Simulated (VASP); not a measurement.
# How SCF solver and speed settings change a VASP run on SiC, part 2 of 4

Aim: find what the SCF solver and speed settings change for SiC, and what they cost. The series runs use r2SCAN. The start is a computed cell from the Materials Project.

VASP 6.6.1; r2SCAN; plane waves and PAW (Si, C).

So far. Step 3 (SCF solver: ALGO = Fast): Against the first of the series the energy stays within 0.01 meV an atom; the pressure moves by -0.01 GPa, after 17 cycles in 19 s. Step 4 (SCF solver: ALGO = VeryFast): Against the first of the series the energy stays within 0.01 meV an atom; the pressure moves by -0.03 GPa, after 24 cycles in 24 s.

**5. SCF solver: ALGO = All**

Input file INCAR:

```
SYSTEM = SiC
PREC = Accurate
ENCUT = 520
EDIFF = 1E-06
NELM = 100
ISMEAR = -1
SIGMA = 0.05
LREAL = .FALSE.
ALGO = All
METAGGA = R2SCAN
LASPH = .TRUE.
NBANDS = 24
LORBIT = 11
LWAVE = .FALSE.
LCHARG = .FALSE.
KPAR = 8
ISIF = 2
```

Input file POSCAR:

```
SiC
1.0
    3.0756941497      0.0000000000      0.0000000000
   -1.5378470748      2.6636292679      0.0000000000
    0.0000000000      0.0000000000     10.0706464800
Si C
4 4
Direct
    0.6666666700      0.3333333300      0.9378419800
    0.3333333300      0.6666666700      0.4378419800
    0.0000000000      0.0000000000      0.6878943800
    0.0000000000      0.0000000000      0.1878943800
    0.6666666700      0.3333333300      0.7498025900
    0.3333333300      0.6666666700      0.2498025900
    0.0000000000      0.0000000000      0.5004600500
    0.0000000000      0.0000000000      0.0004600500
```

Input file KPOINTS:

```
Automatic mesh
0
Gamma
8 8 3
0 0 0
```

Potentials, in the order of the species: Si and C (PBE family, release 64).

Run with:

```bash
$ mpirun -np 8 vasp_std
```

Log:

```text
[... set-up lines as in an earlier step ...]
 entering main loop
       N       E                     dE             d eps       ncg     rms           ort
DAV:   1     0.561930595182E+02    0.56193E+02   -0.17036E+04   480   0.130E+03
DAV:   2    -0.825546645665E+02   -0.13875E+03   -0.12986E+03   480   0.203E+02
DAV:   3    -0.892369451374E+02   -0.66823E+01   -0.66421E+01   480   0.434E+01
DAV:   4    -0.893210982424E+02   -0.84153E-01   -0.84096E-01   480   0.573E+00
DAV:   5    -0.893227319658E+02   -0.16337E-02   -0.16334E-02   480   0.744E-01
SDA:   6    -0.692095148639E+02    0.20113E+02   -0.16334E-02   480   0.274E+02   0.000E+00
 gam= 0.000 g(H,U,f)=  0.226E+02 0.480E+01 0.615E-12 ort(H,U,f) = 0.000E+00 0.000E+00 0.000E+00
 gam= 0.000 trial= 0.400  step=  0.5525 mean=  0.4000
CGA:   7    -0.768028374408E+02   -0.75933E+01   -0.75581E+01   480   0.968E+00   0.423E+00
 gam= 0.035 g(H,U,f)=  0.793E+00 0.175E+00 0.339E-13 ort(H,U,f) =-0.527E+00 0.950E+00 0.125E-12
 gam= 0.035 trial= 0.415  step=  0.9188 mean=  0.4153
[...]
gam= 0.110 trial= 0.551  step=  0.9092 mean=  0.5510
CGA:  11    -0.773058097868E+02   -0.58099E-03   -0.57793E-03   480   0.193E-03   0.171E-04
 gam= 0.151 g(H,U,f)=  0.167E-03 0.254E-04 0.138E-16 ort(H,U,f) =-0.336E-04 0.507E-04 0.350E-16
 gam= 0.151 trial= 0.587  step=  0.7439 mean=  0.5868
CGA:  12    -0.773058837945E+02   -0.74008E-04   -0.72646E-04   480   0.297E-04   0.173E-04
 gam= 0.154 g(H,U,f)=  0.259E-04 0.375E-05 0.866E-18 ort(H,U,f) = 0.105E-04 0.684E-05 0.189E-17
 gam= 0.154 trial= 0.602  step=  0.6299 mean=  0.6025
SDA:  13    -0.773058940972E+02   -0.10303E-04   -0.10196E-04   480   0.393E-05   0.777E-05
 gam= 0.000 g(H,U,f)=  0.342E-05 0.511E-06 0.169E-18 ort(H,U,f) = 0.593E-05 0.183E-05 0.546E-18
 gam= 0.000 trial= 0.605  step=  0.6208 mean=  0.6052
SDA:  14    -0.773058953319E+02   -0.12347E-05   -0.12211E-05   480   0.102E-05   0.174E-05
 gam= 0.000 g(H,U,f)=  0.765E-06 0.252E-06 0.920E-19 ort(H,U,f) = 0.139E-05 0.349E-06 0.131E-18
 gam= 0.000 trial= 0.607  step=  0.4221 mean=  0.6068
SDA:  15    -0.773058954803E+02   -0.14836E-06   -0.21474E-06   480   0.534E-06   0.719E-06
 gam= 0.000 g(H,U,f)=  0.377E-06 0.156E-06 0.610E-19 ort(H,U,f) = 0.521E-06 0.198E-06 0.771E-19
 gam= 0.000 trial= 0.588  step=  0.3281 mean=  0.5883
 final diagonalization occupied
   1 F= -.77305895E+02 E0= -.77305895E+02  d E =-.270665E-10
```

Run time: 18 s. Hardware: 8 MPI ranks of Intel Xeon 6975P-C (Granite Rapids), shared host; peak memory 1.8 GiB; 2 min of CPU time.

OUTCAR, selected parts (step 5):

```text
  Total        0.1274323      0.1274323      0.1066867      0.0000000      0.0000000     -0.0000000
  in kB        2.4746614      2.4746614      2.0717932      0.0000000      0.0000000     -0.0000000
  external PRESSURE =       2.3403720 kB  Pullay stress =       0.0000000 kB

 POSITION                                       TOTAL-FORCE (eV/Angst)
 -----------------------------------------------------------------------------------
      1.53785      0.88788      9.44468        -0.000000      0.000000     -0.000565
     -0.00000      1.77575      4.40935         0.000000     -0.000000     -0.000565
      0.00000      0.00000      6.92754        -0.000000     -0.000000     -0.000860
      0.00000      0.00000      1.89222         0.000000      0.000000     -0.000860
      1.53785      0.88788      7.55100        -0.000000     -0.000000      0.000376
     -0.00000      1.77575      2.51567        -0.000000      0.000000      0.000376
      0.00000      0.00000      5.03996         0.000000      0.000000      0.001049
      0.00000      0.00000      0.00463        -0.000000     -0.000000      0.001049
 -----------------------------------------------------------------------------------
    total drift:                                0.000000      0.000000     -0.000548

  FREE ENERGIE OF THE ION-ELECTRON SYSTEM (eV)
  ---------------------------------------------------
  free  energy   TOTEN  =       -77.3058954803 eV

  energy  without entropy=      -77.3058954803  energy(sigma->0) =      -77.30589548

[... 2 parts as in an earlier step ...]

[... 1 further part left out ...]
[key lines of the parts left out:]
E-fermi :   9.1444
```

Against the first of the series the energy stays within 0.01 meV an atom; the pressure moves by -0.01 GPa, after 15 cycles in 18 s.

**6. SCF solver: ALGO = Damped**

INCAR: that of step 5 with these lines changed.

```diff
@@ -8,3 +8,3 @@
 LREAL = .FALSE.
-ALGO = All
+ALGO = Damped
 METAGGA = R2SCAN
```

POSCAR is that of step 5.

KPOINTS is that of step 5.

Run with:

```bash
$ mpirun -np 8 vasp_std
```

Log:

```text
[... set-up lines as in an earlier step ...]
 entering main loop
       N       E                     dE             d eps       ncg     rms           ort
DAV:   1     0.162310260203E+03    0.16231E+03   -0.15729E+04   480   0.130E+03
DAV:   2    -0.384807879434E+02   -0.20079E+03   -0.18617E+03   480   0.284E+02
DAV:   3    -0.767574675375E+02   -0.38277E+02   -0.35667E+02   480   0.106E+02
DAV:   4    -0.859560572302E+02   -0.91986E+01   -0.90077E+01   480   0.566E+01
[...]
DMP:  22    -0.773058928747E+02   -0.22209E-05   -0.19594E-05   480   0.401E-05   0.233E-05
DMP:  23    -0.773058946223E+02   -0.17476E-05   -0.56792E-06   480   0.834E-06   0.153E-05
DMP:  24    -0.773058951906E+02   -0.56832E-06   -0.10741E-06   480   0.268E-06   0.183E-08
 final diagonalization occupied
   1 F= -.77305895E+02 E0= -.77305895E+02  d E =-.484831E-10
```

Elapsed: 21 s, on 8 MPI ranks; peak memory 1.9 GiB.

From OUTCAR (step 6):

```text
  Total        0.1274936      0.1274936      0.1069942      0.0000000      0.0000000     -0.0000000
  in kB        2.4758522      2.4758522      2.0777654      0.0000000      0.0000000     -0.0000000
  external PRESSURE =       2.3431566 kB  Pullay stress =       0.0000000 kB

 POSITION                                       TOTAL-FORCE (eV/Angst)
 -----------------------------------------------------------------------------------
      1.53785      0.88788      9.44468        -0.000000      0.000000     -0.000500
     -0.00000      1.77575      4.40935        -0.000000     -0.000000     -0.000500
      0.00000      0.00000      6.92754        -0.000000      0.000000     -0.000857
      0.00000      0.00000      1.89222         0.000000     -0.000000     -0.000857
      1.53785      0.88788      7.55100        -0.000000      0.000000      0.000365
     -0.00000      1.77575      2.51567         0.000000     -0.000000      0.000365
      0.00000      0.00000      5.03996        -0.000000      0.000000      0.000992
      0.00000      0.00000      0.00463        -0.000000     -0.000000      0.000992
 -----------------------------------------------------------------------------------
    total drift:                                0.000000      0.000000     -0.000762

  FREE ENERGIE OF THE ION-ELECTRON SYSTEM (eV)
  ---------------------------------------------------
  free  energy   TOTEN  =       -77.3058951906 eV

  energy  without entropy=      -77.3058951905  energy(sigma->0) =      -77.30589519

[... 2 parts as in an earlier step ...]

[... 1 further part left out ...]
[key lines of the parts left out:]
E-fermi :   9.1149
```

Against the first of the series the energy stays within 0.01 meV an atom; the pressure moves by -0.01 GPa, after 24 cycles in 21 s.

**7. SCF solver: AMIX = 0.1, BMIX = 0.01**

INCAR: that of step 6 with these lines changed.

```diff
@@ -8,3 +8,3 @@
 LREAL = .FALSE.
-ALGO = Damped
+ALGO = Normal
 METAGGA = R2SCAN
@@ -17 +17,3 @@
 ISIF = 2
+AMIX = 0.1
+BMIX = 0.01
```

POSCAR is that of step 6.

KPOINTS is that of step 6.

Run with:

```bash
$ mpirun -np 8 vasp_std
```

Log:

```text
[... set-up lines as in an earlier step ...]
 entering main loop
       N       E                     dE             d eps       ncg     rms          rms(c)
[... 5 cycles as in an earlier step ...]
DAV:   6    -0.803507190345E+02    0.89720E+01   -0.19121E+00  1240   0.730E+00    0.160E+01
DAV:   7    -0.771177585572E+02    0.32330E+01   -0.11128E+01  1256   0.154E+01    0.914E+00
DAV:   8    -0.773667134214E+02   -0.24895E+00   -0.22427E+00  1336   0.704E+00    0.568E+00
DAV:   9    -0.772929690344E+02    0.73744E-01   -0.39088E-01  1168   0.293E+00    0.248E+00
[...]
DAV:  16    -0.773058931608E+02   -0.34193E-05   -0.20225E-05  1216   0.224E-02    0.202E-02
DAV:  17    -0.773058951594E+02   -0.19986E-05   -0.13932E-06   744   0.733E-03    0.704E-03
DAV:  18    -0.773058957344E+02   -0.57497E-06   -0.99392E-07   632   0.531E-03
   1 F= -.77305896E+02 E0= -.77305896E+02  d E =-.208059E-10
```

It took 17 s on 8 MPI ranks; peak memory 1.8 GiB; 1.9 min of CPU time.

Parts of OUTCAR (step 7):

```text
  Total        0.1275643      0.1275643      0.1055396      0.0000000      0.0000000      0.0000000
  in kB        2.4772258      2.4772258      2.0495176      0.0000000      0.0000000      0.0000000
  external PRESSURE =       2.3346564 kB  Pullay stress =       0.0000000 kB

 POSITION                                       TOTAL-FORCE (eV/Angst)
 -----------------------------------------------------------------------------------
      1.53785      0.88788      9.44468         0.000000     -0.000000     -0.000538
     -0.00000      1.77575      4.40935         0.000000      0.000000     -0.000538
      0.00000      0.00000      6.92754         0.000000     -0.000000     -0.000748
      0.00000      0.00000      1.89222         0.000000      0.000000     -0.000748
      1.53785      0.88788      7.55100        -0.000000     -0.000000      0.000472
     -0.00000      1.77575      2.51567         0.000000     -0.000000      0.000472
      0.00000      0.00000      5.03996         0.000000     -0.000000      0.000814
      0.00000      0.00000      0.00463         0.000000      0.000000      0.000814
 -----------------------------------------------------------------------------------
    total drift:                                0.000000      0.000000     -0.001192

  FREE ENERGIE OF THE ION-ELECTRON SYSTEM (eV)
  ---------------------------------------------------
  free  energy   TOTEN  =       -77.3058957344 eV

  energy  without entropy=      -77.3058957344  energy(sigma->0) =      -77.30589573

[... 2 parts as in an earlier step ...]

[... 1 further part left out ...]
[key lines of the parts left out:]
E-fermi :   9.1592
```

Against the first of the series the energy stays within 0.01 meV an atom; the pressure moves by -0.01 GPa, after 18 cycles in 17 s.

**8. SCF solver: AMIX = 0.8**

INCAR: that of step 7 with these lines changed.

```diff
@@ -17,3 +17,2 @@
 ISIF = 2
-AMIX = 0.1
-BMIX = 0.01
+AMIX = 0.8
```

POSCAR is that of step 7.

KPOINTS is that of step 7.

Run with:

```bash
$ mpirun -np 8 vasp_std
```

Log:

```text
[... set-up lines as in an earlier step ...]
 entering main loop
       N       E                     dE             d eps       ncg     rms          rms(c)
[... 5 cycles as in an earlier step ...]
DAV:   6    -0.789132892056E+02    0.10409E+02   -0.63318E+01  1192   0.369E+01    0.116E+01
DAV:   7    -0.772679115123E+02    0.16454E+01   -0.77188E+00  1136   0.139E+01    0.442E+00
DAV:   8    -0.773099947827E+02   -0.42083E-01   -0.26311E-01  1248   0.315E+00    0.115E+00
DAV:   9    -0.773056546276E+02    0.43402E-02   -0.13880E-02  1160   0.610E-01    0.215E-01
DAV:  10    -0.773059132262E+02   -0.25860E-03   -0.11081E-03  1248   0.214E-01    0.394E-02
DAV:  11    -0.773058939643E+02    0.19262E-04   -0.14990E-04  1248   0.835E-02    0.239E-02
DAV:  12    -0.773058948690E+02   -0.90471E-06   -0.28579E-05  1272   0.315E-02    0.137E-02
DAV:  13    -0.773058943280E+02    0.54103E-06   -0.25001E-06  1144   0.125E-02
   1 F= -.77305894E+02 E0= -.77305894E+02  d E =-.208702E-10
```

It took 13 s on 8 MPI ranks; peak memory 1.8 GiB; 86 s of CPU time.

From OUTCAR (step 8):

```text
  Total        0.1217597      0.1217597      0.1018469      0.0000000      0.0000000     -0.0000000
  in kB        2.3645034      2.3645034      1.9778077      0.0000000      0.0000000     -0.0000000
  external PRESSURE =       2.2356049 kB  Pullay stress =       0.0000000 kB

 POSITION                                       TOTAL-FORCE (eV/Angst)
 -----------------------------------------------------------------------------------
      1.53785      0.88788      9.44468        -0.000000      0.000000     -0.000479
     -0.00000      1.77575      4.40935        -0.000000      0.000000     -0.000479
      0.00000      0.00000      6.92754        -0.000000      0.000000     -0.000920
      0.00000      0.00000      1.89222        -0.000000      0.000000     -0.000920
      1.53785      0.88788      7.55100        -0.000000     -0.000000      0.000489
     -0.00000      1.77575      2.51567         0.000000      0.000000      0.000489
      0.00000      0.00000      5.03996        -0.000000     -0.000000      0.000911
      0.00000      0.00000      0.00463        -0.000000      0.000000      0.000911
 -----------------------------------------------------------------------------------
    total drift:                                0.000000      0.000000     -0.000738

  FREE ENERGIE OF THE ION-ELECTRON SYSTEM (eV)
  ---------------------------------------------------
  free  energy   TOTEN  =       -77.3058943280 eV

  energy  without entropy=      -77.3058943280  energy(sigma->0) =      -77.30589433

[... 2 parts as in an earlier step ...]

[... 1 further part left out ...]
[key lines of the parts left out:]
E-fermi :   9.1593
```

Against the first of the series the energy stays within 0.01 meV an atom; the pressure moves by -0.02 GPa, after 13 cycles in 13 s.

**9. SCF solver: IMIX = 1, AMIX = 0.2**

INCAR: that of step 8 with these lines changed.

```diff
@@ -17,2 +17,3 @@
 ISIF = 2
-AMIX = 0.8
+IMIX = 1
+AMIX = 0.2
```

POSCAR is that of step 8.

KPOINTS is that of step 8.

Run with:

```bash
$ mpirun -np 8 vasp_std
```

Log:

```text
[... set-up lines as in an earlier step ...]
 entering main loop
       N       E                     dE             d eps       ncg     rms          rms(c)
[... 5 cycles as in an earlier step ...]
DAV:   6    -0.789660399555E+02    0.10357E+02   -0.47965E+00  1240   0.107E+01    0.140E+01
DAV:   7    -0.778494937907E+02    0.11165E+01   -0.16982E+00  1272   0.613E+00    0.106E+01
DAV:   8    -0.774845038451E+02    0.36499E+00   -0.55053E-01  1256   0.346E+00    0.838E+00
DAV:   9    -0.773584192238E+02    0.12608E+00   -0.21072E-01  1264   0.216E+00    0.666E+00
[...]
DAV:  33    -0.773058954205E+02   -0.18787E-05   -0.57972E-07   528   0.601E-03    0.322E-02
DAV:  34    -0.773058964723E+02   -0.10517E-05   -0.39262E-07   544   0.495E-03    0.258E-02
DAV:  35    -0.773058969961E+02   -0.52384E-06   -0.26512E-07   504   0.408E-03
   1 F= -.77305897E+02 E0= -.77305897E+02  d E =-.209300E-10
```

The job ended after 32 s (8 MPI ranks; peak memory 1.6 GiB; 3.5 min of CPU time).

Parts of OUTCAR (step 9):

```text
  Total        0.1368011      0.1368011      0.1163624      0.0000000      0.0000000      0.0000000
  in kB        2.6565981      2.6565981      2.2596898      0.0000000      0.0000000      0.0000000
  external PRESSURE =       2.5242953 kB  Pullay stress =       0.0000000 kB

 POSITION                                       TOTAL-FORCE (eV/Angst)
 -----------------------------------------------------------------------------------
      1.53785      0.88788      9.44468        -0.000000     -0.000000     -0.000538
     -0.00000      1.77575      4.40935        -0.000000      0.000000     -0.000538
      0.00000      0.00000      6.92754         0.000000     -0.000000     -0.000871
      0.00000      0.00000      1.89222        -0.000000      0.000000     -0.000871
      1.53785      0.88788      7.55100         0.000000     -0.000000      0.000347
     -0.00000      1.77575      2.51567        -0.000000      0.000000      0.000347
      0.00000      0.00000      5.03996        -0.000000     -0.000000      0.001061
      0.00000      0.00000      0.00463        -0.000000     -0.000000      0.001061
 -----------------------------------------------------------------------------------
    total drift:                                0.000000      0.000000     -0.000687

  FREE ENERGIE OF THE ION-ELECTRON SYSTEM (eV)
  ---------------------------------------------------
  free  energy   TOTEN  =       -77.3058969961 eV

  energy  without entropy=      -77.3058969961  energy(sigma->0) =      -77.30589700

[... 2 parts as in an earlier step ...]

[... 1 further part left out ...]
[key lines of the parts left out:]
E-fermi :   9.1584
```

Against the first of the series the energy stays within 0.01 meV an atom; the pressure moves by +0.01 GPa, after 35 cycles in 32 s.

**10. The SCF solver series as a table**

This step: convergence of r2SCAN results with the solver; plane waves and PAW (VASP 6.6.1).

Derived from the runs above.

Differences are taken from the run with ALGO = Normal. Results of the series, by row:

| setting | status | energy less the reference (meV/atom) | pressure (GPa) | largest force difference (meV/Å) | gap (eV) | SCF cycles | wall time (s) |
| --- | --- | --- | --- | --- | --- | --- | --- |
| ALGO = Normal | converged | 0 | 0.241 | 0 | 2.61 | 12 | 11.8 |
| ALGO = Fast | converged | 9.00e-5 | 0.2277 | 0.154 | 2.61 | 17 | 19 |
| ALGO = VeryFast | converged | 5.00e-6 | 0.2121 | 0.165 | 2.61 | 24 | 24 |
| ALGO = All | converged | 2.63e-5 | 0.234 | 0.145 | 2.61 | 15 | 18.2 |
| ALGO = Damped | converged | 6.25e-5 | 0.2343 | 0.148 | 2.61 | 24 | 21 |
| AMIX = 0.1, BMIX = 0.01 | converged | -5.00e-6 | 0.2335 | 0.257 | 2.61 | 18 | 17.2 |
| AMIX = 0.8 | converged | 1.70e-4 | 0.2236 | 0.12 | 2.61 | 13 | 13.2 |
| IMIX = 1, AMIX = 0.2 | converged | -1.64e-4 | 0.2524 | 0.134 | 2.61 | 35 | 32 |

(Part 2 of 4 ends here.)

[Lines on the potential files, build, host, timing and source positions are cut from VASP's logs without a mark.]

[Logs are printed without paths, hosts, clocks, repeated set-up lines and the standing remarks that a program may print on its own settings, such as how far it seeks lower states.]

[Hosts, paths, dates, database ids (printed as entryN), source tags and the programs' standing remarks are cut or masked in the printed files.]

[A measured line is paired with the nearest computed mode of its activity, which favours agreement.]

[In band tables of VASP the shares of atoms and orbitals are scaled to a sum of 1 inside the atoms' spheres.]
